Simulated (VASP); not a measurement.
# TeAs (Pm-3m) in VASP: further runs, part 4 of 5

VASP 6.6.1.

### Step 6. Relaxation of cell and atoms, r2SCAN, target pressure 20 GPa, at which the enthalpy is minimised

This run uses another cell than the first one, of 24.31 Å³/atom, 1.150 times its volume.

File POSCAR:

```
TeAs
1.0
    3.6500000000      0.0000000000      0.0000000000
    0.0000000000      3.6500000000      0.0000000000
    0.0000000000      0.0000000000      3.6500000000
Te As
1 1
Direct
    0.0000000000      0.0000000000      0.0000000000
    0.5000000000      0.5000000000      0.5000000000
```

File INCAR.step1:

```
PREC     = Accurate       # precision mode
ENCUT    = 600            # plane-wave cutoff, eV
ISMEAR   = 1              # smearing method
SIGMA    = 0.05           # smearing width, eV
LREAL    = False          # projectors in reciprocal space
LASPH    = True           # aspherical terms in the spheres
NELM     = 60             # most SCF steps
GGA      = PE             # functional
ALGO     = Normal         # electronic algorithm
EDIFF    = 1E-4           # SCF threshold, eV
LWAVE    = True           # write WAVECAR
LCHARG   = False          # write CHGCAR
```

File INCAR.step2:

```
PREC     = Accurate       # precision mode
ENCUT    = 600            # plane-wave cutoff, eV
EDIFF    = 1E-6           # SCF threshold, eV
ISMEAR   = 1              # smearing method
SIGMA    = 0.05           # smearing width, eV
LREAL    = False          # projectors in reciprocal space
LASPH    = True           # aspherical terms in the spheres
NELM     = 60             # most SCF steps
ALGO     = Normal         # electronic algorithm
ISIF     = 3              # what is computed and relaxed
LWAVE    = False          # write WAVECAR
LCHARG   = False          # write CHGCAR
METAGGA  = R2SCAN         # meta-GGA
LMIXTAU  = True         
IBRION   = 2              # ionic algorithm
NSW      = 80             # ionic steps
EDIFFG   = -0.03          # ionic threshold
PSTRESS  = 200.0        
ISTART   = 1
```

File KPOINTS:

```
Automatic mesh
0
Gamma
  6 6 6
```

Potentials or basis: VASP PAW PBE potentials, release 64 (Te, As).

Command:

```bash
> cat potpaw_PBE.64/Te/POTCAR potpaw_PBE.64/As/POTCAR > POTCAR
> cp INCAR.step1 INCAR
> mpirun -np 1 vasp_std > vasp.out
> cp INCAR.step2 INCAR
> mpirun -np 1 vasp_std > vasp.out
```

OUTCAR:

```text
PREC = Accurate
   ENCUT = 600
   EDIFF = 1E-6
   ISMEAR = 1
   LREAL = False
   LASPH = True
   NELM = 60
   ISIF = 3
   METAGGA = R2SCAN
   IBRION = 2
   NSW = 80
   EDIFFG = -0.03
   PSTRESS = 200.0
   ISTART = 1

 ion  position               nearest neighbor table
   1  0.000  0.000  0.000-   2 3.16   2 3.16   2 3.16   2 3.16   2 3.16   2 3.16   2 3.16   2 3.16

   2  0.500  0.500  0.500-   1 3.16   1 3.16   1 3.16   1 3.16   1 3.16   1 3.16   1 3.16   1 3.16

  LATTYP: Found a simple cubic cell.
 ALAT       =     3.6500000000

  Lattice vectors:

 A1 = (   3.6500000000,   0.0000000000,   0.0000000000)
 A2 = (   0.0000000000,   3.6500000000,   0.0000000000)
 A3 = (   0.0000000000,   0.0000000000,   3.6500000000)

Analysis of symmetry for initial positions (statically):
=====================================================================
 Subroutine PRICEL returns:
 Original cell was already a primitive cell.

 Routine SETGRP: Setting up the symmetry group for a
 simple cubic supercell.

 Subroutine GETGRP returns: Found 48 space group operations
[... 9 lines left out ...]

 Routine SETGRP: Setting up the symmetry group for a
 simple cubic supercell.

 Subroutine GETGRP returns: Found 48 space group operations
[... 11 lines left out ...]
                                     Primitive cell

  volume of cell :      48.6271

  direct lattice vectors                    reciprocal lattice vectors
     3.650000000  0.000000000  0.000000000     0.273972603  0.000000000  0.000000000
     0.000000000  3.650000000  0.000000000     0.000000000  0.273972603  0.000000000
     0.000000000  0.000000000  3.650000000     0.000000000  0.000000000  0.273972603

  length of vectors
     3.650000000  3.650000000  3.650000000     0.273972603  0.273972603  0.273972603

  position of ions in fractional coordinates (direct lattice)
     0.000000000  0.000000000  0.000000000
     0.500000000  0.500000000  0.500000000

  ion indices of the primitive-cell ions
   primitive index   ion index
                 1           1
[... 93 lines left out ...]
   METAGGA = R2SCAN    functional components
   LHFCALC =     F    Hartree Fock is set to
   AEXX    =    0.0000 exact exchange contribution
   IVDW    =     0    specifies the selected vdW correction
   LEPSILON=     F    determine dielectric tensor
   LRPA    =     F    only Hartree local field effects (RPA)
 conjugate gradient relaxation of ions
 non-spin polarized calculation
 Methfessel and Paxton  Order N= 1 SIGMA  =   0.05
  energy-cutoff  :      600.00
  volume of cell :       48.63
 maximum number of plane-waves:      1647
 NGX is ok and might be reduce to    30
   NGX = 15   NGY = 15   NGZ = 15

--------------------------------------- Ionic step        1  -------------------------------------------

 number of electron      11.0000001 magnetization

 Free energy of the ion-electron system (eV)
  ---------------------------------------------------
  ext. energy  EPLUGINS =         0.00000000
  ---------------------------------------------------
  free energy    TOTEN  =       -38.98727195 eV

  energy without entropy =      -38.98717210  energy(sigma->0) =      -38.98723866

------------------------ aborting loop because EDIFF is reached ----------------------------------------

  FORCE on cell =-STRESS in cart. coord.  units (eV):
  Direction    XX          YY          ZZ          XY          YZ          ZX
  --------------------------------------------------------------------------------------
  -------------------------------------------------------------------------------------
  Total       -0.5249383     -0.5249383     -0.5249383     -0.0000000     -0.0000000     -0.0000000
  in kB      -17.2957832    -17.2957832    -17.2957832     -0.0000000     -0.0000000     -0.0000000
  external PRESSURE =    -217.2957832 kB  Pullay stress =     200.0000000 kB
[... 63 lines left out ...]
--------------------------------------- Ionic step        3  -------------------------------------------

 number of electron      11.0000001 magnetization

 E-fermi :   9.9336     XC(G=0): -11.7975

 val. band max:        9.9031657411   @ k =   0.5000   0.1667   0.0000
 cond. band min:       9.9435990342   @ k =   0.3333   0.1667   0.0000
 fundamental gap:      0.0404332931
 Fermi energy:         9.9335508378

 k-point     1 :       0.0000    0.0000    0.0000
  band No.  band energies     occupation
      1      -6.9966      2.00000
      2       2.6646      2.00000
      3       6.3241      2.00000
      4       6.3241      2.00000
      5       6.3241      2.00000
      6      12.8007      0.00000
      7      12.8007      0.00000
      8      15.6694      0.00000
      9      15.6694      0.00000
[... 301 lines left out ...]
--------------------------------------- Ionic step        5  -------------------------------------------

 number of electron      11.0000001 magnetization

 Free energy of the ion-electron system (eV)
  ---------------------------------------------------
  ext. energy  EPLUGINS =         0.00000000
  ---------------------------------------------------
  free energy    TOTEN  =       -38.53845934 eV

  energy without entropy =      -38.53748773  energy(sigma->0) =      -38.53813547

 E-fermi :  10.2223     XC(G=0): -11.8841

 val. band max:       10.1827719069   @ k =   0.5000   0.1667   0.0000
 cond. band min:      10.2356153473   @ k =   0.3333   0.1667   0.0000
 fundamental gap:      0.0528434404
 Fermi energy:        10.2223325962

 k-point     1 :       0.0000    0.0000    0.0000
  band No.  band energies     occupation
      1      -6.9177      2.00000
      2       3.0240      2.00000
      3       6.5267      2.00000
      4       6.5267      2.00000
      5       6.5267      2.00000
      6      12.9942      0.00000
      7      12.9942      0.00000
      8      16.0904      0.00000
      9      16.0904      0.00000
[... 259 lines left out ...]
  energy  without entropy=      -38.5374877329  energy(sigma->0) =      -38.53813547

  enthalpy is  TOTEN    =       -33.6973476885 eV   P V=        4.8411116526

 reached required accuracy - stopping structural energy minimisation
```

OUTCAR.step1:

```text
PREC = Accurate
   ENCUT = 600
   ISMEAR = 1
   LREAL = False
   LASPH = True
[... 457 lines left out ...]
      0.00000      0.00000      0.00000         0.000000      0.000000      0.000000
      1.82500      1.82500      1.82500         0.000000      0.000000      0.000000
 -----------------------------------------------------------------------------------
    total drift:                                0.000000     -0.000000      0.000000

  FREE ENERGIE OF THE ION-ELECTRON SYSTEM (eV)
  ---------------------------------------------------
  free  energy   TOTEN  =        -6.9631727434 eV

  energy  without entropy=       -6.9635066926  energy(sigma->0) =       -6.96328406
```

It took 1.8 min on 1 thread of Intel Xeon Platinum 8559C (Emerald Rapids), shared host; peak memory 0.19 GiB.

What came out:

| Quantity | Value |
| --- | --- |
| Free energy | -38.5385 eV |
| Relaxed volume | 19.39 Å³/atom |
| Relaxed cell | a = 3.385 Å, b = 3.385 Å, c = 3.385 Å, α = 90.00°, β = 90.00°, γ = 90.00° |
| Space group after relaxing (to 0.05 Å) | Pm-3m (No. 221) |
| Energy change on relaxing (the enthalpy is what falls) | +224.4 meV/atom |
| Ionic steps | 5 |
| Pressure after relaxing | 20.0 GPa |
| Band gap on the k mesh | none (metal or under the smearing width) |

Step by step:
```csv
step,energy change (eV),largest force (eV/Å),pressure (GPa),volume (Å³)
1,0.0000,0.0000,-1.73,48.63
2,3.5975,0.0000,100.75,28.92
3,0.3695,0.0000,17.37,39.46
4,0.4258,0.0000,19.26,38.97
5,0.4488,0.0000,20.01,38.78
```

Final structure:
```cif
data_structure
_symmetry_space_group_name_H-M 'P 1'
_symmetry_Int_Tables_number 1
_cell_length_a 3.3849
_cell_length_b 3.3849
_cell_length_c 3.3849
_cell_angle_alpha 90.000
_cell_angle_beta 90.000
_cell_angle_gamma 90.000
_cell_volume 38.78
loop_
_atom_site_label
_atom_site_type_symbol
_atom_site_fract_x
_atom_site_fract_y
_atom_site_fract_z
_atom_site_occupancy
Te1 Te 0.00000 0.00000 0.00000 1
As1 As 0.50000 0.50000 0.50000 1
```

Levels at points of the mesh, in eV from the Fermi level:
```csv
k point,band 3,band 4,band 5,band 6,band 7,band 8
"(0.00, 0.00, 0.00)",-3.70,-3.70,-3.70,2.77,2.77,5.87
"(0.50, 0.00, 0.00)",-1.25,-0.33,-0.33,-0.19,-0.19,-0.19
"(0.50, 0.50, 0.00)",-8.25,-8.25,0.91,1.16,3.80,3.80
"(0.50, 0.50, 0.50)",-4.99,-4.99,-4.99,-4.29,-4.29,-4.29
```

Caveat: the cell is relaxed towards a set pressure, so the enthalpy falls and the energy may rise; the volume moved by over 15 % at a fixed basis, so the end points are rough; the PAW data sets were made with another functional, which shifts forces and pressure a little.

[end of part 4 of 5]
